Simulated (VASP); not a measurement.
Calculation: PBE GGA with D3 dispersion (zero damping), VASP's PBE PAW potentials (set 64) (plane waves; VASP).

The input files of a VASP run:

File KPOINTS:
```
k-points along high-symmetry lines
15
Line-mode
Reciprocal
  0.000000   0.000000   0.000000 ! GAMMA
  0.500000   0.000000   0.500000 ! X

  0.500000   0.000000   0.500000 ! X
  0.625000   0.250000   0.625000 ! U

  0.375000   0.375000   0.750000 ! K
  0.000000   0.000000   0.000000 ! GAMMA

  0.000000   0.000000   0.000000 ! GAMMA
  0.500000   0.500000   0.500000 ! L

  0.500000   0.500000   0.500000 ! L
  0.500000   0.250000   0.750000 ! W

  0.500000   0.250000   0.750000 ! W
  0.500000   0.000000   0.500000 ! X
```

POSCAR:
```
AuAl2
1
    0.0000000000     2.9921109938     2.9921109938
    2.9921109938     0.0000000000     2.9921109938
    2.9921109938     2.9921109938     0.0000000000
Al Au
2 1
Direct
  0.2500000000   0.2500000000   0.2500000000
  0.7500000000   0.7500000000   0.7500000000
  0.0000000000   0.0000000000   0.0000000000
```

**INCAR**
```
! general
SYSTEM =AuAl2
PREC   =Accurate
ENCUT  =520
LREAL  =.False.
LASPH  =.True.
ICHARG =11

! electronic loop
EDIFF  =1E-7
NELM   =100
ALGO   =Normal
LMAXMIX=6

! smearing
ISMEAR =0
SIGMA  =0.05

! functional
GGA    =PE
IVDW   =11

! output
LWAVE  =.False.
LCHARG =.False.
LORBIT =11
```

POTCAR, in this order: Al Au (PBE.64 set). Program: vasp_std. Read from the step before: CHGCAR.

What VASP printed:

**OSZICAR**
```
       N       E                     dE             d eps       ncg     rms          rms(c)
DAV:   1     0.667222813525E+02    0.66722E+02   -0.72461E+03  2176   0.117E+03
DAV:   2    -0.949033020875E+01   -0.76213E+02   -0.70735E+02  2428   0.211E+02
DAV:   3    -0.113625681902E+02   -0.18722E+01   -0.18462E+01  2796   0.325E+01
DAV:   4    -0.113787751231E+02   -0.16207E-01   -0.16201E-01  2636   0.337E+00
DAV:   5    -0.113790922281E+02   -0.31710E-03   -0.31708E-03  2740   0.483E-01
DAV:   6    -0.113791001138E+02   -0.78857E-05   -0.78860E-05  2660   0.758E-02
DAV:   7    -0.113791003661E+02   -0.25235E-06   -0.25222E-06  2716   0.140E-02
DAV:   8    -0.113791003746E+02   -0.85092E-08   -0.77498E-08  2112   0.247E-03
   1 F= -.12355041E+02 E0= -.12354607E+02  d E =-.867321E-03
```

OUTCAR:
```
 val. band max:        9.1310086955   @ k =   0.1429   0.0000   0.1429

 cond. band min:       9.1964232825   @ k =   0.5000   0.0000   0.5000



 k-point     1 :       0.0000    0.0000    0.0000
  band No.  band energies     occupation
      1      -2.7217      2.00000
      2       1.2426      2.00000
      3       1.2426      2.00000
      4       1.2426      2.00000
      5       2.2084      2.00000
      6       2.2084      2.00000
      7      10.1849      0.00000
      8      10.8487      0.00000
      9      10.8487      0.00000
     10      10.8487      0.00000
     11      11.8323      0.00000
     12      11.8323      0.00000

 k-point     2 :       0.0357    0.0000    0.0357
  band No.  band energies     occupation
      1      -2.6992      2.00000
      2       1.2329      2.00000
      3       1.2496      2.00000
      4       1.2496      2.00000
      5       2.2019      2.00000
      6       2.2121      2.00000
      7      10.1414      0.00000
      8      10.5437      0.00000
      9      10.5437      0.00000
     10      10.7064      0.00000
     11      11.9192      0.00000
     12      12.1607      0.00000

 k-point     3 :       0.0714    0.0000    0.0714
  band No.  band energies     occupation
      1      -2.6315      2.00000
      2       1.2041      2.00000
      3       1.2705      2.00000
      4       1.2705      2.00000
      5       2.1823      2.00000
      6       2.2231      2.00000
      7      10.0140      0.00000
      8      10.0140      0.00000
      9      10.0331      0.00000
     10      10.3241      0.00000
     11      12.1565      0.00000
     12      12.7643      0.00000

 k-point     4 :       0.1071    0.0000    0.1071
  band No.  band energies     occupation
      1      -2.5190      2.00000
      2       1.1584      2.00000
      3       1.3052      2.00000
      4       1.3052      2.00000
      5       2.1505      2.00000
      6       2.2408      2.00000
      7       9.4638      0.00000
...
```

The density is held fixed in this step, so its total energy and stress have no physical meaning. Unless said otherwise, spin-orbit coupling is left out, though it shifts the bands of the heavy elements here.

The compound is AuAl2 in the fluorite structure. It was relaxed first. The electron count is odd and the run is not spin-polarised, which forces a metal. The printed band edges are therefore no gap: they are only the nearest sampled levels below and above the Fermi level, which this step sets from the k-points on the path and not from a full mesh.
